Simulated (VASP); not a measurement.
Here is the system:

```
Cs
1.0
   -3.09842     3.09842     3.09842
    3.09842    -3.09842     3.09842
    3.09842     3.09842    -3.09842
Cs
1
Direct
  0.00000   0.00000   0.00000
```

Calculation: revTPSS meta-GGA, VASP's PBE PAW potentials (set 64) (plane waves; VASP). Numerical set-up: 520 eV cut-off, 9×9×9 Γ-centred mesh, tetrahedra with Blöchl corrections, potentials Cs_sv.

The job: Cs (bcc), 1 atom, revTPSS, static run, 520 eV, 9×9×9 Γ-centred mesh, then bands along high-symmetry lines (six segments of 10 k-points each). Roughly how much core time does it take on a busy server core?

About 5 core-minutes (one run on a shared machine, a rough figure). It had 35 irreducible k-points, 8 bands, up to 3256 plane waves and 37 electronic steps.

The compound is Cs in the bcc structure. It was relaxed first.
